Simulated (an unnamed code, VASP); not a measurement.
# Ti3N2Cl2 in two plane-wave programs, part 2 of 2

One calculation is typed for both programs; each brings its own data sets. How far apart do they land? Of the first pair: The structure shown is the start of the unnamed-code relaxation below; VASP solves that cell, so the two are compared at the walk's first step.

VASP 6.6.1 and the unnamed code.

So far: The structure; the unnamed code: relaxation, PBEsol.

**3. VASP: single point, PBEsol, start cell, pair 1**

Level of this step: PBEsol, zero-moment start; plane waves and PAW (Cl, Ti_sv, N) (VASP).

The same cell, functional, mesh and smearing now go to VASP, with its own data sets.

Lines of VASP's logs that name or quote its potential files are left out.

Contents of INCAR:

```
SYSTEM = Ti3N2Cl2
PREC = Accurate
ENCUT = 520
EDIFF = 1E-06
NELM = 200
ISMEAR = -1
SIGMA = 0.05
LREAL = .FALSE.
ALGO = Normal
GGA = PS
NBANDS = 40
ISPIN = 2
MAGMOM = -0 -0 0 -0 0 -0 -0
LASPH = .TRUE.
LMAXMIX = 4
LORBIT = 11
LWAVE = .FALSE.
LCHARG = .FALSE.
ISIF = 2
GGA_COMPAT = .FALSE.
KPAR = 2
```

Contents of POSCAR:

```
Ti3N2Cl2
1.0
    3.0500000000      0.0000000000      0.0000000000
   -1.5250000000      2.6413770000      0.0000000000
    0.0000000000      0.0000000000     23.2000000000
Cl Ti N
2 3 2
Direct
    0.6666666667      0.3333333333      0.6767241379
    0.6666666667      0.3333333333      0.3232758621
    0.3333333333      0.6666666667      0.6034482759
    0.6666666667      0.3333333333      0.5000000000
    0.0000000000      0.0000000000      0.3965517241
    0.0000000000      0.0000000000      0.5517241379
    0.3333333333      0.6666666667      0.4482758621
```

Contents of KPOINTS:

```
Automatic mesh
0
Gamma
12 12 1
0 0 0
```

PAW data sets: Cl, Ti_sv and N (PBE family, release 64).

The run is started by

```
mpirun -np 2 vasp_std
```

Numbers of over 12 decimals in the logs are rounded to 6 here.

The program printed:

```text
[banner, memory and clock lines left out]
running    2 mpi-ranks, on    1 nodes
 distrk:  each k-point on    1 cores,    2 groups
 distr:  one band on    1 cores,    1 groups

 POSCAR found type information on POSCAR ClTiN
 POSCAR found :  3 types and       7 ions
|                                                                             |
|               ----> ADVICE to this user running VASP <----                  |
|                                                                             |
|     You enforced a specific xc type in the INCAR file but a different       |
|     [... a line on the potential file left out ...]
|     I HOPE YOU KNOW WHAT YOU ARE DOING!                                     |
|                                                                             |

 LDA part: xc-table for (Slater+PW92), standard interpolation
 POSCAR, INCAR and KPOINTS ok, starting setup
 FFT: planning ... GRIDC
 FFT: planning ... GRID_SOFT
 FFT: planning ... GRID
 WAVECAR not read
 entering main loop
       N       E                     dE             d eps       ncg     rms          rms(c)
DAV:   1     0.799314861253E+03    0.79931E+03   -0.30561E+04  3248   0.152E+03
DAV:   2     0.524455964373E+02   -0.74687E+03   -0.71715E+03  3472   0.469E+02
DAV:   3    -0.590918383219E+02   -0.11154E+03   -0.10946E+03  4664   0.168E+02
DAV:   4    -0.696076942761E+02   -0.10516E+02   -0.10488E+02  4840   0.453E+01
DAV:   5    -0.707184510000E+02   -0.11108E+01   -0.11105E+01  4576   0.119E+01    0.295E+01
DAV:   6    -0.596829972472E+02    0.11035E+02   -0.86693E+01  4632   0.616E+01    0.129E+01
DAV:   7    -0.606456408784E+02   -0.96264E+00   -0.22729E+01  4592   0.380E+01    0.156E+01
DAV:   8    -0.586922818240E+02    0.19534E+01   -0.31872E+01  4488   0.265E+01    0.662E+00
DAV:   9    -0.583959849085E+02    0.29630E+00   -0.16538E+00  4208   0.818E+00    0.278E+00
DAV:  10    -0.582773482376E+02    0.11864E+00   -0.43741E-01  4536   0.425E+00    0.954E-01
DAV:  11    -0.582810044744E+02   -0.36562E-02   -0.85563E-02  4832   0.305E+00    0.667E-01
DAV:  12    -0.582801180095E+02    0.88646E-03   -0.17525E-02  3832   0.102E+00    0.407E-01
DAV:  13    -0.582782385217E+02    0.18795E-02   -0.56419E-03  4408   0.805E-01    0.110E-01
DAV:  14    -0.582785425813E+02   -0.30406E-03   -0.77000E-04  3888   0.206E-01    0.830E-02
[...]
DAV:  21    -0.582793454482E+02   -0.95144E-05   -0.74545E-07  2688   0.671E-03    0.277E-03
DAV:  22    -0.582793505525E+02   -0.51043E-05   -0.67087E-07  2712   0.909E-03    0.161E-03
DAV:  23    -0.582793532221E+02   -0.26696E-05   -0.17934E-07  2392   0.292E-03    0.106E-03
DAV:  24    -0.582793557055E+02   -0.24834E-05   -0.17136E-07  2560   0.166E-03    0.104E-03
DAV:  25    -0.582793584621E+02   -0.27566E-05   -0.28061E-07  2728   0.311E-03    0.472E-04
DAV:  26    -0.582793597365E+02   -0.12744E-05   -0.35197E-08  2368   0.122E-03    0.309E-04
DAV:  27    -0.582793613898E+02   -0.16533E-05   -0.38332E-08  2304   0.782E-04    0.250E-04
DAV:  28    -0.582793623212E+02   -0.93143E-06   -0.60102E-08  2368   0.575E-04
   1 F= -.58279362E+02 E0= -.58267681E+02  d E =-.233620E-01  mag=     0.0000
```

From OUTCAR (step 3):

```text
ion  position               nearest neighbor table
   1  0.667  0.333  0.677-   3 2.45   3 2.45   3 2.45
   2  0.667  0.333  0.323-   5 2.45   5 2.45   5 2.45
   3  0.333  0.667  0.603-   6 2.13   6 2.13   6 2.13   1 2.45   1 2.45   1 2.45
   4  0.667  0.333  0.500-   7 2.13   6 2.13   6 2.13   7 2.13   6 2.13   7 2.13
   5  0.000  0.000  0.397-   7 2.13   7 2.13   7 2.13   2 2.45   2 2.45   2 2.45
   6  0.000  0.000  0.552-   4 2.13   3 2.13   4 2.13   4 2.13   3 2.13   3 2.13
   7  0.333  0.667  0.448-   4 2.13   5 2.13   4 2.13   4 2.13   5 2.13   5 2.13

  LATTYP: Found a hexagonal cell.
 ALAT       =     3.0500000000
 C/A-ratio  =     7.6065573770

 Subroutine GETGRP returns: Found 12 space group operations
 (whereof  6 operations were pure point group operations)

The static configuration has the point symmetry C_3v.
 The point group associated with its full space group is D_3d.

 Found     19 irreducible k-points:

   k-points           NKPTS =     19   k-points in BZ     NKDIM =     19   number of bands    NBANDS=     40

   dimension x,y,z NGX =    24 NGY =   24 NGZ =  180
   dimension x,y,z NGXF=    48 NGYF=   48 NGZF=  360

   ENCUT  =  520.0 eV  38.22 Ry    6.18 a.u.   5.67  5.67 43.14*2*pi/ulx,y,z

   NELECT =      60.0000    total number of electrons

 k-points in reciprocal lattice and weights: Automatic mesh
   0.00000000  0.00000000  0.00000000       0.007
   0.08333333 -0.00000000  0.00000000       0.042
   0.16666667  0.00000000  0.00000000       0.042
   0.25000000 -0.00000000  0.00000000       0.042
   0.33333333 -0.00000000  0.00000000       0.042
   0.41666667 -0.00000000  0.00000000       0.042
   0.50000000 -0.00000000  0.00000000       0.021
   0.08333333  0.08333333  0.00000000       0.042
   0.16666667  0.08333333  0.00000000       0.083
[...]
0.33333333  0.25000000  0.00000000       0.083
   0.33333333  0.33333333  0.00000000       0.014

 average (electrostatic) potential at core
       1 -95.1928       2 -95.1928       3 -79.0697       4 -79.1749       5 -79.0697
       6 -67.2343       7 -67.2343

 E-fermi :   2.3365

 spin component 1
 k-point     1 :       0.0000    0.0000    0.0000
  band No.  band energies     occupation
    ...
     27      -0.1815      1.00000
     28      -0.1815      1.00000
     29       1.7552      0.99999
     30       1.9319      0.99969
     31       1.9319      0.99969
     32       2.7667      0.00018
     33       2.7667      0.00018
     34       2.7681      0.00018
     35       3.3077      0.00000
     36       3.3077      0.00000
    ...

 k-point     2 :       0.0833   -0.0000    0.0000
  band No.  band energies     occupation
    ...
     27      -0.7408      1.00000
     28      -0.3798      1.00000
     29       1.6754      1.00000
     30       1.9449      0.99960
     31       2.0806      0.99404
     32       2.6814      0.00101
     33       2.8039      0.00009
     34       2.8866      0.00002
     35       3.3597      0.00000
     36       3.4547      0.00000
    ...

 k-point     3 :       0.1667    0.0000    0.0000
  band No.  band energies     occupation
    ...
     26      -1.4280      1.00000
     27      -1.0860      1.00000
     28      -0.7660      1.00000
     29       1.1787      1.00000
     30       2.2121      0.92322
     31       2.4289      0.13595
     32       2.4428      0.10657
     33       2.8949      0.00001
     34       3.1371      0.00000
     35       3.5391      0.00000
    ...

 k-point     4 :       0.2500   -0.0000    0.0000
  band No.  band energies     occupation
    ...
     26      -1.6874      1.00000
     27      -1.3709      1.00000
     28      -1.0816      1.00000
     29       0.6361      1.00000
     30       2.0932      0.99234
     31       2.6788      0.00106
     32       2.9001      0.00001
     33       3.0942      0.00000
     34       3.4453      0.00000
     35       3.6966      0.00000
    ...

 k-point     5 :       0.3333   -0.0000    0.0000
  band No.  band energies     occupation
    ...
     26      -1.8764      1.00000
     27      -1.5853      1.00000
     28      -1.2375      1.00000
     29       0.1665      1.00000
     30       1.8730      0.99991
     31       3.2032      0.00000
     32       3.4189      0.00000
     33       3.4710      0.00000
     34       3.6698      0.00000
     35       3.8334      0.00000
    ...

 k-point     6 :       0.4167   -0.0000    0.0000
  band No.  band energies     occupation
    ...
     26      -2.0094      1.00000
     27      -1.7068      1.00000
     28      -1.2714      1.00000
     29      -0.1508      1.00000
     30       1.7358      0.99999
     31       3.4963      0.00000
     32       3.8436      0.00000
     33       3.9015      0.00000
     34       3.9914      0.00000
     35       4.0724      0.00000
    ...

  Total       -0.0109049     -0.0109049     -3.6184507      0.0000000      0.0000000      0.0000000
  in kB       -0.0934790     -0.0934790    -31.0180878      0.0000000      0.0000000      0.0000000
  external PRESSURE =     -10.4016820 kB  Pullay stress =       0.0000000 kB

  energy-cutoff  :      520.00
  volume of cell :      186.90
      direct lattice vectors                 reciprocal lattice vectors
     3.050000000  0.000000000  0.000000000     0.327868852  0.189295205  0.000000000
    -1.525000000  2.641377000  0.000000000     0.000000000  0.378590409  0.000000000
     0.000000000  0.000000000 23.200000000     0.000000000  0.000000000  0.043103448

 POSITION                                       TOTAL-FORCE (eV/Angst)
 -----------------------------------------------------------------------------------
      1.52500      0.88046     15.70000         0.000000      0.000000     -0.117278
      1.52500      0.88046      7.50000        -0.000000     -0.000000      0.117278
     -0.00000      1.76092     14.00000        -0.000000      0.000000     -0.828704
      1.52500      0.88046     11.60000         0.000000     -0.000000      0.000000
      0.00000      0.00000      9.20000         0.000000     -0.000000      0.828704
      0.00000      0.00000     12.80000        -0.000000      0.000000      0.577846
     -0.00000      1.76092     10.40000         0.000000     -0.000000     -0.577846
 -----------------------------------------------------------------------------------
    total drift:                               -0.000000      0.000000     -0.000000

  FREE ENERGIE OF THE ION-ELECTRON SYSTEM (eV)
  ---------------------------------------------------
  free  energy   TOTEN  =       -58.2793623212 eV

  energy  without entropy=      -58.2560003092  energy(sigma->0) =      -58.26768132

 total charge
# of ion       s       p       d       tot
------------------------------------------
    1        1.598   3.530   0.000   5.128
    2        1.598   3.530   0.000   5.128
    3        2.167   6.174   2.007  10.348
    4        2.179   6.219   1.960  10.358
    5        2.167   6.174   2.007  10.348
    6        1.236   2.472   0.000   3.709
    7        1.236   2.472   0.000   3.709
--------------------------------------------------
tot         12.181  30.571   5.974  48.727

 magnetization (x)
# of ion       s       p       d       tot
------------------------------------------
    1       -0.000  -0.000   0.000  -0.000
    2       -0.000  -0.000   0.000  -0.000
    3        0.000   0.000   0.000   0.000
    4        0.000  -0.000   0.000   0.000
    5        0.000   0.000   0.000   0.000
    6       -0.000  -0.000   0.000  -0.000
    7       -0.000  -0.000   0.000  -0.000
--------------------------------------------------
tot          0.000  -0.000   0.000   0.000

[... 3 further parts left out ...]
```

This run allows spin, but its moments start at zero, where symmetry between the spins tends to hold them, although Ti can carry a moment.

**4. Comparison**

Known differences besides the potentials themselves: the cutoff is 420 eV in the unnamed code and 520 eV in VASP; the unnamed code makes its cores anew for this functional, VASP keeps those of its PBE data sets. Total energies have different zeros and are not compared.

Forces (eV/Å; atoms numbered as in POSCAR):

```csv
atom,"unnamed code x, y, z","VASP x, y, z"
Cl1,"0.000, 0.000, -0.141","0.000, 0.000, -0.117"
Cl2,"0.000, 0.000, 0.141","0.000, 0.000, 0.117"
Ti3,"0.000, 0.000, -0.828","0.000, 0.000, -0.829"
Ti4,"0.000, 0.000, 0.000","0.000, 0.000, 0.000"
Ti5,"0.000, 0.000, 0.828","0.000, 0.000, 0.829"
N6,"0.000, 0.000, 0.570","0.000, 0.000, 0.578"
N7,"0.000, 0.000, -0.570","0.000, 0.000, -0.578"
```

The forces differ by 7.7 meV/Å r.m.s., which is 2.5 % of the r.m.s. force of 0.314 eV/Å (both taken over all components). Moments aren't recorded for both runs of this pair, so they may hold unlike magnetic states. Where the cell holds vacuum, a pressure given here is an average over it and none of the material.

**5. The unnamed code: relaxation, PBEsol**

This run makes the geometry at which the two programs are then compared.

The structure compared here is the end of the unnamed-code relaxation.

This is the run of step 2 again, met here at its other cell.

**6. VASP: single point, PBEsol, cell relaxed in part, pair 2**

The same cell, functional, mesh and smearing now go to VASP, with its own data sets.

INCAR, as its differences from that of step 3:

```diff
@@ -2,3 +2,3 @@
 PREC = Accurate
-ENCUT = 520
+ENCUT = 600
 EDIFF = 1E-06
```

Contents of POSCAR:

```
Ti3N2Cl2
1.0
    3.1458129909      0.0000000000      0.0000000000
   -1.5729064954      2.7243539656      0.0000000000
    0.0000000000      0.0000000000     23.2000000000
Cl Ti N
2 3 2
Direct
    0.6666666667      0.3333333333      0.6660215855
    0.6666666667      0.3333333333      0.3339784145
    0.3333333333      0.6666666667      0.5923303093
    0.6666666667      0.3333333333      0.5000000000
    0.0000000000      0.0000000000      0.4076696907
    0.0000000000      0.0000000000      0.5527191710
    0.3333333333      0.6666666667      0.4472808290
```

KPOINTS is that of step 3.

The run is started by

```
mpirun -np 2 vasp_std
```

The program printed:

```text
[banner, memory and clock lines left out]
running    2 mpi-ranks, on    1 nodes
[...]
[... a notice as in an earlier step ...]

 LDA part: xc-table for (Slater+PW92), standard interpolation
 POSCAR, INCAR and KPOINTS ok, starting setup
[...]
entering main loop
       N       E                     dE             d eps       ncg     rms          rms(c)
DAV:   1     0.832971956898E+03    0.83297E+03   -0.32503E+04  3272   0.165E+03
DAV:   2     0.600223136217E+02   -0.77295E+03   -0.74215E+03  3408   0.482E+02
DAV:   3    -0.585063306644E+02   -0.11853E+03   -0.11594E+03  4688   0.173E+02
DAV:   4    -0.697334687905E+02   -0.11227E+02   -0.11189E+02  4768   0.478E+01
[...]
DAV:  22    -0.584690432394E+02   -0.58042E-05   -0.28036E-07  2504   0.209E-03    0.778E-04
DAV:  23    -0.584690452999E+02   -0.20605E-05   -0.13510E-07  2480   0.144E-03    0.450E-04
DAV:  24    -0.584690459801E+02   -0.68026E-06   -0.69089E-08  2384   0.114E-03
   1 F= -.58469046E+02 E0= -.58459862E+02  d E =-.183679E-01  mag=    -0.0000
```

Hardware: 2 MPI ranks of Intel Xeon Platinum 8559C (Emerald Rapids), shared host.

OUTCAR, selected parts (step 6):

```text
  Total        0.1519453      0.1519453      0.0953746      0.0000000      0.0000000     -0.0000000
  in kB        1.2243725      1.2243725      0.7685270      0.0000000      0.0000000     -0.0000000
  external PRESSURE =       1.0724240 kB  Pullay stress =       0.0000000 kB

 POSITION                                       TOTAL-FORCE (eV/Angst)
 -----------------------------------------------------------------------------------
      1.57291      0.90812     15.45170        -0.000000      0.000000      0.010339
      1.57291      0.90812      7.74830         0.000000     -0.000000     -0.010339
     -0.00000      1.81624     13.74206         0.000000     -0.000000      0.025547
      1.57291      0.90812     11.60000         0.000000     -0.000000      0.000000
      0.00000      0.00000      9.45794        -0.000000      0.000000     -0.025547
      0.00000      0.00000     12.82308         0.000000      0.000000     -0.003950
     -0.00000      1.81624     10.37692         0.000000     -0.000000      0.003950
 -----------------------------------------------------------------------------------
    total drift:                                0.000000     -0.000000     -0.000043

  FREE ENERGIE OF THE ION-ELECTRON SYSTEM (eV)
  ---------------------------------------------------
  free  energy   TOTEN  =       -58.4690459801 eV

  energy  without entropy=      -58.4506780750  energy(sigma->0) =      -58.45986203

 magnetization (x)
# of ion       s       p       d       tot
------------------------------------------
    1        0.000   0.000   0.000   0.000
    2        0.000   0.000   0.000   0.000
    3       -0.000  -0.000  -0.000  -0.000
    4       -0.000  -0.000   0.000  -0.000
    5       -0.000  -0.000  -0.000  -0.000
    6        0.000   0.000   0.000   0.000
    7        0.000   0.000   0.000   0.000
--------------------------------------------------
tot         -0.000   0.000  -0.000  -0.000

[... 1 part as in an earlier step ...]

[... 2 further parts left out ...]
[key lines of the parts left out:]
E-fermi :   1.9169
```

**7. Differences**

What differs besides the data sets and the points named for the pairs above, as far as they apply: the cutoff is 420 eV in the unnamed code and 600 eV in VASP; the unnamed code's pressure holds a Pulay correction, VASP's none. Total energies have different zeros and are not compared.

Compared:

```csv
quantity,unnamed code,VASP,difference
pressure (GPa),0.03,0.11,-0.08
```

The largest component of a force difference here is 19 meV/Å. Where the cell holds vacuum, a pressure given here is an average over it and none of the material.

**8. What came out**

```yaml
r_m_s_force_difference_single_point_pbesol_start_cell_pair_1: 2.5 % of the r.m.s. force
difference_in_pressure_single_point_pbesol_cell_relaxed_in_part_pair_2: -0.081 GPa
r_m_s_force_difference_single_point_pbesol_cell_relaxed_in_part_pair_2: 6.8 meV/Å
```

What this shows: The r.m.s. force difference is 2.5 % of the r.m.s. force (single point, PBEsol, start cell, pair 1), within the 3 % picked in this series as the mark of a large difference. How closely two codes agree says nothing of how well the functional describes the real material.

[Lines on the potential files, build, host, timing and source positions are cut from VASP's logs without a mark.]

[Logs are printed without paths, hosts, clocks, repeated set-up lines and the standing remarks that a program may print on its own settings, such as how far it seeks lower states.]

[Hosts, paths, dates, database ids (printed as entryN), source tags and the programs' standing remarks are cut or masked in the printed files.]

[VASP runs that did not converge can be left out without a line of their own.]
